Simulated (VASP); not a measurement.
```yaml
crystal:
  lattice:
    - [1.66005, -2.87529, 0.00000]
    - [1.66005, 2.87529, 0.00000]
    - [0.00000, 0.00000, 14.04059]
  atoms:
    - { symbol: Mo, position: [0.33333, 0.66667, 0.25000] }
    - { symbol: Mo, position: [0.66667, 0.33333, 0.75000] }
    - { symbol: Se, position: [0.33333, 0.66667, 0.86903] }
    - { symbol: Se, position: [0.66667, 0.33333, 0.36903] }
    - { symbol: Se, position: [0.66667, 0.33333, 0.13097] }
    - { symbol: Se, position: [0.33333, 0.66667, 0.63097] }
```

These are PBE GGA, VASP's PBE PAW potentials (set 64) (plane waves; VASP) values and carry that method's errors. Run with 480 eV cut-off, 12×12×4 Γ-centred mesh, Gaussian smearing of 0.050 eV, potentials Mo_sv Se.

Without a dispersion term in the relaxation, distances and binding between the weakly bound layers, chains or molecules are unreliable, and so is what depends on them.

Each row applies one change to this cell, which was relaxed at other settings and keeps the small stress of the first row; at a fixed cut-off the stress holds a Pulay part, so it need not integrate to ΔE exactly. Stress is in GPa, positive when the cell is compressed; gaps are those on the k-mesh, and 0.00 means metallic.

```
change                                            ΔE (meV/atom)    σxx    σyy   σzz  largest shear component, with its sign (GPa)  gap (eV)
------------------------------------------------  -------------  -----  -----  ----  --------------------------------------------  --------
none                                                        0.0   0.20   0.20  0.25                                          0.00      1.20
isotropic strain of +0.5 % with the ions relaxed            0.1  -0.72  -0.72  0.27                                          0.00      1.20
isotropic strain of -0.5 % with the ions relaxed            1.4   1.24   1.24  0.45                                          0.00      1.20
isotropic strain of +1.0 % with the ions relaxed            1.5  -1.63  -1.63  0.21                                          0.00      1.14
isotropic strain of -1.0 % with the ions relaxed            4.2   2.30   2.30  0.55                                          0.00      1.19
isotropic strain of +1.5 % with the ions relaxed            4.2  -2.49  -2.49  0.15                                          0.00      1.06
isotropic strain of -1.5 % with the ions relaxed            8.6   3.42   3.42  0.68                                          0.00      1.18
isotropic strain of +2.0 % with the ions relaxed            [?]    [?]    [?]   [?]                                           [?]       [?]
isotropic strain of -2.0 % with the ions relaxed           14.5   4.60   4.60  0.83                                          0.00      1.14
isotropic strain of +2.5 % with the ions relaxed           13.5  -4.08  -4.08  0.08                                          0.00      0.91
isotropic strain of -2.5 % with the ions relaxed           22.2   5.84   5.84  1.00                                          0.00      1.09
isotropic strain of +3.0 % with the ions relaxed           20.0  -4.81  -4.81  0.04                                          0.00      0.83
isotropic strain of -3.0 % with the ions relaxed            [?]    [?]    [?]   [?]                                           [?]       [?]
```

Question: Fill in the missing entries.

Answer: 
- isotropic strain of +2.0 % with the ions relaxed, ΔE (meV/atom): 8.3
- isotropic strain of +2.0 % with the ions relaxed, σxx: -3.31
- isotropic strain of +2.0 % with the ions relaxed, σyy: -3.31
- isotropic strain of +2.0 % with the ions relaxed, σzz: 0.11
- isotropic strain of +2.0 % with the ions relaxed, largest shear component, with its sign (GPa): 0.00
- isotropic strain of +2.0 % with the ions relaxed, gap (eV): 0.99
- isotropic strain of -3.0 % with the ions relaxed, ΔE (meV/atom): 31.5
- isotropic strain of -3.0 % with the ions relaxed, σxx: 7.16
- isotropic strain of -3.0 % with the ions relaxed, σyy: 7.16
- isotropic strain of -3.0 % with the ions relaxed, σzz: 1.21
- isotropic strain of -3.0 % with the ions relaxed, largest shear component, with its sign (GPa): 0.00
- isotropic strain of -3.0 % with the ions relaxed, gap (eV): 1.05

Failed runs are left out, and for metals the shear rows, which the mesh's noise covers.

The compound is MoSe2 in the 2H layered structure.
